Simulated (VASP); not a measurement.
```xyz
2
Lattice="1.5314 -2.6524 0.0000 1.5314 2.6524 0.0000 0.0000 0.0000 5.0018" Properties=species:S:1:pos:R:3 pbc="T T T"
Y      1.5314     0.8841     1.2504
Y      1.5314    -0.8841     3.7513
```

All values below come from LDA (Ceperley-Alder, Perdew-Zunger), VASP's LDA PAW potentials (set 64) (plane waves; VASP). Run with 500 eV cut-off, 14×14×7 Γ-centred mesh, first-order Methfessel-Paxton smearing of 0.10 eV, potentials Y_sv.

Energy and stress use the plane-wave basis of the starting cell.

Q: The ions, cell shape and volume at an external pressure of 45.0 GPa are relaxed. Which structure does the run end with?

A: 
```xyz
2
Lattice="1.4694 -2.5450 0.0000 1.4694 2.5450 0.0000 0.0000 0.0000 4.8821" Properties=species:S:1:pos:R:3 pbc="T T T"
Y      1.4694     0.8483     1.2205
Y      1.4694    -0.8483     3.6616
```
Space group P6_3/mmc (194), at a tolerance of 0.03 Å.

Q: How do energy and volume change from the first to the last step?

A: The energy (σ→0) changes by +477.4 meV/atom and the volume by -10.1 %, in 10 ionic steps.

| step | E(σ→0) (eV) | max force (eV/Å) | pressure (GPa) | volume (Å³) |
|---|---|---|---|---|
| 1 | -12.5203 | 0.000 | 29.95 | 40.63 |
| 2 | -9.2075 | 0.000 | 81.72 | 30.41 |
| 3 | -11.6483 | 0.000 | 43.96 | 36.82 |
| 4 | -11.5856 | 0.000 | 44.96 | 36.60 |
| 5 | -11.5637 | 0.000 | 45.30 | 36.52 |
| 6 | -11.5591 | 0.000 | 45.25 | 36.50 |
| 7 | -11.5508 | 0.000 | 45.23 | 36.46 |
| 8 | -11.5516 | 0.000 | 45.21 | 36.46 |
| 9 | -11.5915 | 0.000 | 44.60 | 36.61 |
| 10 | -11.5656 | 0.000 | 44.99 | 36.51 |

The crystal is elemental yttrium held in the hcp structure, its phase at ambient pressure. Under compression real yttrium changes to other close-packed stackings well before this pressure, so the cell here is not the stable phase. This run relaxes it under an external pressure of 45 GPa. Symmetry was kept, so distortions that lower it aren't found.
